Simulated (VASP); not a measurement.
# CsLiH2 (alpha-NaFeO2 type (invented)) (R-3m) in VASP: further runs, part 3 of 3

VASP 6.6.1.

## Step 5: Relaxation of the atoms, PBEsol (strain hydro of +0.005)

Contents of INCAR:

```
PREC     = Accurate       # precision mode
ENCUT    = 520            # plane-wave cutoff, eV
EDIFF    = 1E-6           # SCF threshold, eV
ISMEAR   = 0              # smearing method
SIGMA    = 0.01           # smearing width, eV
LREAL    = False          # projectors in reciprocal space
LASPH    = True           # aspherical terms in the spheres
NELM     = 60             # most SCF steps
ALGO     = Normal         # electronic algorithm
ISIF     = 2              # what is computed and relaxed
LWAVE    = False          # write WAVECAR
LCHARG   = False          # write CHGCAR
GGA      = PS             # functional
IBRION   = 2              # ionic algorithm
NSW      = 50             # ionic steps
EDIFFG   = -0.002         # ionic threshold
```

Contents of KPOINTS:

```
regular mesh
0
Gamma
  6 6 6
```

Contents of POSCAR:

```
CsLiH2
1.0
    1.8095708267      1.0447562041      6.3838702666
   -1.8095708267      1.0447562041      6.3838702666
    0.0000000000     -2.0895124076      6.3838702666
Li Cs H
1 1 2
Direct
    0.0000000000      0.0000000000      0.0000000000
    0.5000000000      0.5000000000      0.5000000000
    0.2752548537      0.2752548537      0.2752548537
    0.7247451463      0.7247451463      0.7247451463
```

Potentials or basis: VASP PAW PBE potentials, release 64 (Li_sv, Cs_sv, H).

Run with:

```
$ cat potpaw_PBE.64/Li_sv/POTCAR potpaw_PBE.64/Cs_sv/POTCAR potpaw_PBE.64/H/POTCAR > POTCAR
$ mpirun -np 1 vasp_std > vasp.out
```

OUTCAR:

```text
PREC = Accurate
   ENCUT = 520
   EDIFF = 1E-6
   ISMEAR = 0
   LREAL = False
   LASPH = True
   NELM = 60
   ISIF = 2
   GGA = PS
   IBRION = 2
   NSW = 50
   EDIFFG = -0.002

 ion  position               nearest neighbor table
   1  0.000  0.000  0.000-
   2  0.500  0.500  0.500-
   3  0.275  0.275  0.275-
   4  0.725  0.725  0.725-

  LATTYP: Found a trigonal (rhomboedric) cell.
 ALAT       =     6.7171319537
 COS(alpha) =     0.8548512139

  Lattice vectors:

 A1 = (   1.8095708267,   1.0447562041,   6.3838702666)
 A2 = (  -1.8095708267,   1.0447562041,   6.3838702666)
 A3 = (   0.0000000000,  -2.0895124076,   6.3838702666)

Analysis of symmetry for initial positions (statically):
=====================================================================
 Subroutine PRICEL returns:
 Original cell was already a primitive cell.

 Routine SETGRP: Setting up the symmetry group for a
 trigonal (rhombohedral) supercell.

 Subroutine GETGRP returns: Found 12 space group operations
 (whereof 12 operations were pure point group operations)
 out of a pool of 12 trial point group operations.

The static configuration has the point symmetry D_3d.

Analysis of symmetry for dynamics (positions and initial velocities):
=====================================================================
 Subroutine PRICEL returns:
 Original cell was already a primitive cell.

 Routine SETGRP: Setting up the symmetry group for a
 trigonal (rhombohedral) supercell.

 Subroutine GETGRP returns: Found 12 space group operations
 (whereof 12 operations were pure point group operations)
 out of a pool of 12 trial point group operations.

The dynamic configuration has the point symmetry D_3d.

 Subroutine INISYM returns: Found 12 space group operations
 (whereof 12 operations are pure point group operations),
 and found     1 'primitive' translations

----------------------------------------------------------------------------------------

                                     Primitive cell

  volume of cell :      72.4146

  direct lattice vectors                    reciprocal lattice vectors
     1.809570827  1.044756204  6.383870267     0.276308610  0.159526850  0.052214929
    -1.809570827  1.044756204  6.383870267    -0.276308610  0.159526850  0.052214929
     0.000000000 -2.089512408  6.383870267     0.000000000 -0.319053701  0.052214929

  length of vectors
     6.717131954  6.717131954  6.717131954     0.323298102  0.323298102  0.323298102

  position of ions in fractional coordinates (direct lattice)
     0.000000000  0.000000000  0.000000000
     0.500000000  0.500000000  0.500000000
     0.275254854  0.275254854  0.275254854
     0.724745146  0.724745146  0.724745146

  ion indices of the primitive-cell ions
   primitive index   ion index
                 1           1
                 2           2
                 3           3
                 4           4

----------------------------------------------------------------------------------------

[... 57 lines left out ...]
   NGX,Y,Z   is equivalent  to a cutoff of  12.37, 12.37, 12.37 a.u.
   NGXF,Y,Z  is equivalent  to a cutoff of  24.75, 24.75, 24.75 a.u.
 SYSTEM =  unknown system
   PREC   = accura    normal or accurate (medium, high low for compatibility)
   ISTART =      0    job   : 0-new  1-cont  2-samecut
   ICHARG =      2    charge: 1-file 2-atom 10-const
   ISPIN  =      1    spin polarized calculation?
   LNONCOLLINEAR =      F non collinear calculations
   LSORBIT =      F    spin-orbit coupling
   LASPH  =      T    aspherical Exc in radial PAW
   ENCUT  =  520.0 eV  38.22 Ry    6.18 a.u.  12.49 12.49 12.49*2*pi/ulx,y,z
   NELM   =     60;   NELMIN=  2; NELMDL= -5     # of ELM steps
   EDIFF  = 0.1E-05   stopping-criterion for ELM
   LREAL  =      F    real-space projection
   EDIFFG = -.2E-02   stopping-criterion for IOM
   NSW    =     50    number of steps for IOM
   IBRION =      2    ionic relax: 0-MD 1-quasi-New 2-CG
   NFREE  =      1    steps in history (QN), initial steepest desc. (CG)
   ISIF   =      2    stress and relaxation
   ISYM   =      2    0-nonsym 1-usesym 2-fastsym
   POTIM  = 0.5000    time-step for ionic-motion
   TEBEG  =    0.0;   TEEND  =   0.0 temperature during run
   PSTRESS=    0.0 pullay stress
   NELECT =      14.0000    total number of electrons
   NUPDOWN=      -1.0000    fix difference up-down
   EMIN   =  10.00;   EMAX   =-10.00  energy-range for DOS
   EFERMI =   0.00;   METHOD = LEGACY
   ISMEAR =     0;   SIGMA  =   0.01  broadening in eV -4-tet -1-fermi 0-gaus
   EFERMI_NEDOS =   21; number of points for ismear=-14 and -15
   IALGO  =     38    algorithm
   IMIX   =      4    mixing-type and parameters
     AMIX     =   0.40;   BMIX     =  1.00
     AMIX_MAG =   1.60;   BMIX_MAG =  1.00
  volume/ion in A,a.u.               =      18.10       122.17
  Fermi-wavevector in a.u.,A,eV,Ry     =   0.946620  1.788852 12.192030  0.896089
  Thomas-Fermi vector in A             =   2.074635
   LORBIT       =      0    0 simple, 1 ext, 2 COOP (PROOUT), +10 PAW based schemes
   GGA     = PS    functional components
   LHFCALC =     F    Hartree Fock is set to
   AEXX    =    0.0000 exact exchange contribution
   IVDW    =     0    specifies the selected vdW correction
   LEPSILON=     F    determine dielectric tensor
   LRPA    =     F    only Hartree local field effects (RPA)
 conjugate gradient relaxation of ions
 non-spin polarized calculation
 Gauss-broadening in eV      SIGMA  =   0.01
  energy-cutoff  :      520.00
  volume of cell :       72.41
 maximum number of plane-waves:      1980
 NGX is ok and might be reduce to    50
   NGX = 25   NGY = 25   NGZ = 25

--------------------------------------- Ionic step        1  -------------------------------------------

 number of electron      14.0000003 magnetization

 Free energy of the ion-electron system (eV)
  ---------------------------------------------------
  ext. energy  EPLUGINS =         0.00000000
  ---------------------------------------------------
  free energy    TOTEN  =        -9.76243702 eV

  energy without entropy =       -9.76243702  energy(sigma->0) =       -9.76243702

------------------------ aborting loop because EDIFF is reached ----------------------------------------

  FORCE on cell =-STRESS in cart. coord.  units (eV):
  Direction    XX          YY          ZZ          XY          YZ          ZX
  --------------------------------------------------------------------------------------
  -------------------------------------------------------------------------------------
  Total       -0.0303060     -0.0303060     -0.1169122      0.0000000     -0.0000000      0.0000000
  in kB       -0.6705224     -0.6705224     -2.5866907      0.0000000     -0.0000000      0.0000000
  external PRESSURE =      -1.3092452 kB  Pullay stress =       0.0000000 kB
[... 101 lines left out ...]
--------------------------------------- Ionic step        4  -------------------------------------------

 number of electron      14.0000003 magnetization

 Free energy of the ion-electron system (eV)
  ---------------------------------------------------
  ext. energy  EPLUGINS =         0.00000000
  ---------------------------------------------------
  free energy    TOTEN  =        -9.76245048 eV

  energy without entropy =       -9.76245048  energy(sigma->0) =       -9.76245048

 E-fermi :   0.6366     XC(G=0):  -8.2530

 val. band max:        0.5782735851   @ k =   0.5000  -0.0000   0.0000
 cond. band min:       2.2182855545   @ k =   0.5000   0.5000   0.0000
 fundamental gap:      1.6400119694
 Fermi energy:         0.6365509932

 k-point     1 :       0.0000    0.0000    0.0000
  band No.  band energies     occupation
      1     -44.0751      2.00000
      2     -21.6212      2.00000
      3      -8.4488      2.00000
      4      -6.8777      2.00000
      5      -6.8777      2.00000
      6      -2.5967      2.00000
      7       0.5420      2.00000
      8       2.8555      0.00000
      9       5.9914      0.00000
     10       5.9914      0.00000
     11       8.3470      0.00000
[... 309 lines left out ...]
 k-point    24 :      -0.3333    0.5000    0.1667
  band No.  band energies     occupation
      1     -44.0735      2.00000
      2     -21.0907      2.00000
      3      -9.4975      2.00000
      4      -8.0736      2.00000
      5      -7.6934      2.00000
      6      -0.8499      2.00000
      7       0.1810      2.00000
      8       3.3160      0.00000
      9       4.6636      0.00000
     10       5.2245      0.00000
     11       5.6974      0.00000

 [... further k-points ...]

------------------------ aborting loop because EDIFF is reached ----------------------------------------

  FORCE on cell =-STRESS in cart. coord.  units (eV):
  Direction    XX          YY          ZZ          XY          YZ          ZX
  --------------------------------------------------------------------------------------
  -------------------------------------------------------------------------------------
  Total       -0.0263174     -0.0263174     -0.1027850     -0.0000000     -0.0000000     -0.0000000
  in kB       -0.5822734     -0.5822734     -2.2741266     -0.0000000     -0.0000000     -0.0000000
  external PRESSURE =      -1.1462245 kB  Pullay stress =       0.0000000 kB
[... 19 lines left out ...]
  FREE ENERGIE OF THE ION-ELECTRON SYSTEM (eV)
  ---------------------------------------------------
  free  energy   TOTEN  =        -9.7624504829 eV

  energy  without entropy=       -9.7624504829  energy(sigma->0) =       -9.76245048

 reached required accuracy - stopping structural energy minimisation
```

Wall time 2.1 min (1 thread of AMD EPYC 7R43 (Zen 3), shared host); peak memory 0.34 GiB.

Results:

- Free energy: -9.7625 eV
- Energy gained by relaxing: 0.0 meV/atom
- Ionic steps: 4
- Band gap on the k mesh: 1.64 eV, indirect (least direct gap 1.71 eV)

Final structure:
```cif
data_structure
_symmetry_space_group_name_H-M 'P 1'
_symmetry_Int_Tables_number 1
_cell_length_a 6.7171
_cell_length_b 6.7171
_cell_length_c 6.7171
_cell_angle_alpha 31.257
_cell_angle_beta 31.257
_cell_angle_gamma 31.257
_cell_volume 72.41
loop_
_atom_site_label
_atom_site_type_symbol
_atom_site_fract_x
_atom_site_fract_y
_atom_site_fract_z
_atom_site_occupancy
Li1 Li 0.00000 0.00000 0.00000 1
Cs1 Cs 0.50000 0.50000 0.50000 1
H1 H 0.27511 0.27511 0.27511 1
H2 H 0.72489 0.72489 0.72489 1
```

Caveat: the cell differs from its parent crystal (strain hydro of +0.005); the cutoff is under 1.25 times the usual one of these potentials, so pressure, stress and relaxed cells hold a basis-set (Pulay) error; the PAW data sets were made with another functional, which shifts forces and pressure a little; spin-orbit coupling is left out, which moves the levels of the heavy elements. A k mesh can miss the band edges.

## Step 6: Overview

```csv
task,cell,k mesh,smearing,gap on the mesh (eV),largest force (eV/Å)
single point,"a = 6.717 Å, angles 31.3°, 4 atoms",6 × 6 × 6,gaussian 0.01 eV,1.64,0.01
single point,"a = 6.684 Å, angles 31.3°, 4 atoms",9 × 9 × 9,gaussian 0.02 eV,1.68,0.01
single point,"a = 6.684 Å, angles 31.3°, 4 atoms",9 × 9 × 9,gaussian 0.01 eV,1.68,0.01
relaxation of the atoms,"atoms relaxed from a = 6.717 Å, angles 31.3°, 4 atoms",6 × 6 × 6,gaussian 0.01 eV,1.64,-
```

Alike in all rows: level PBEsol; potentials or basis VASP PAW PBE potentials, release 64 (Li_sv, Cs_sv, H); no spin polarisation; cutoff (eV) 520.

Caveats: the cutoff is under 1.25 times the usual one of these potentials, so pressure, stress and relaxed cells hold a basis-set (Pulay) error; the PAW data sets were made with another functional, which shifts forces and pressure a little; spin-orbit coupling is left out, which moves the levels of the heavy elements.

Absolute energies hang on the potentials; compare differences alone.
